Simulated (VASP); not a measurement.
Set up this calculation in VASP 6.6.1, as the native input.

| Property | Result |
| --- | --- |
| Task | single point |
| Functional | r2SCAN |
| Potentials or basis | VASP PAW PBE potentials, release 64 (Co, N, C, S) |
| Cutoff | 520 eV |
| k mesh | 5 × 4 × 3, shifted |
| Occupations | fermi-dirac, width 0.0143 eV |
| Spin | no spin polarisation |
| Dipole correction | no |
| Further INCAR settings | ALGO = Normal; EDIFF = 1e-06; NBANDS = 28 |

The system is CoC2S2N2.

```
CELL_PARAMETERS angstrom
0.01758 3.62532 -0.06163
5.26513 -1.78751 0.06666
1.68743 0.10609 -5.81965
ATOMIC_POSITIONS crystal
Co 0.98964 0.00224 0.99959
N 0.87196 0.72432 0.83179
N 0.13573 0.26580 0.16540
C 0.76331 0.52923 0.77594
C 0.24229 0.47571 0.21590
S 0.62972 0.24680 0.73930
S 0.37055 0.76085 0.25720
```

The cell was built by a generator and needn't be a form met in nature.

These files were run (other wordings do the same):

POSCAR

```
CoC2S2N2
1.0
    0.0175790000      3.6253190000     -0.0616260000
    5.2651300000     -1.7875110000      0.0666620000
    1.6874280000      0.1060910000     -5.8196490000
Co N C S
1 2 2 2
Direct
    0.9896430000      0.0022390000      0.9995870000
    0.8719560000      0.7243230000      0.8317900000
    0.1357250000      0.2657970000      0.1654050000
    0.7633130000      0.5292300000      0.7759380000
    0.2422930000      0.4757080000      0.2159010000
    0.6297180000      0.2468030000      0.7393000000
    0.3705480000      0.7608510000      0.2572030000
```

INCAR.step1

```
  PREC = Accurate
  ENCUT = 520
  ISMEAR = -1
  SIGMA = 0.0143
  LREAL = F
  LASPH = T
  NELM = 100
  NBANDS = 28
  GGA = PE
  ALGO = Normal
  EDIFF = 1E-4
  LWAVE = T
  LCHARG = F
```

INCAR.step2

```
  PREC = Accurate
  ENCUT = 520
  EDIFF = 1E-6
  ISMEAR = -1
  SIGMA = 0.0143
  LREAL = F
  LASPH = T
  NELM = 100
  ALGO = Normal
  ISIF = 2
  LWAVE = F
  LCHARG = F
  METAGGA = R2SCAN
  LMIXTAU = T
  NBANDS = 28
  ISTART = 1
```

KPOINTS

```
Automatic mesh
0
Gamma
  5 4 3
  0.5 0 0.5
```

Potentials or basis: VASP PAW PBE potentials, release 64 (Co, N, C, S).

The run is started by

```console
$ cat potpaw_PBE.64/Co/POTCAR potpaw_PBE.64/N/POTCAR potpaw_PBE.64/C/POTCAR potpaw_PBE.64/S/POTCAR > POTCAR
$ cp INCAR.step1 INCAR
$ mpirun -np 1 vasp_std > vasp.out
$ cp INCAR.step2 INCAR
$ mpirun -np 1 vasp_std > vasp.out
```

Results of the run:

| Property | Result |
| --- | --- |
| Pressure | -4.0 GPa |
| Largest force | 6.388 eV/Å |
| Band gap on the k mesh | none (metal or under the smearing width) |

Caveat: the k mesh is coarse (spacing up to 0.37 Å⁻¹), so the values aren't converged; the standard files for N, O and F lose accuracy on very short bonds; the PAW data sets were made with another functional, which shifts forces and pressure a little; the run has no spin polarisation.

Run time: 2.8 min on 1 thread of Intel(R) Xeon(R) 6975P-C (Granite Rapids), with other jobs on the host, peak memory 0.29 GiB.
